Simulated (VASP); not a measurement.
Input:

```yaml
crystal:
  lattice:
    - [0.00000, 3.18241, 3.18241]
    - [3.18241, 0.00000, 3.18241]
    - [3.18241, 3.18241, 0.00000]
  atoms:
    - { symbol: Sr, position: [0.00000, 0.00000, 0.00000] }
    - { symbol: Se, position: [0.50000, 0.50000, 0.50000] }
```

Level of theory: PBE GGA, VASP's PBE PAW potentials (set 64) (plane waves; VASP). Run with 520 eV cut-off, 7×7×7 Γ-centred mesh, Gaussian smearing of 0.050 eV, potentials Sr_sv Se.

**Question.** Predict the energy per atom (σ→0), pressure.

**Answer.** 
- energy per atom (σ→0): -4.633 eV/atom
- pressure: -1.13 GPa

The compound is SrSe in the rock salt structure. This cell is one point of a volume scan, at 1.03 of the reference volume.
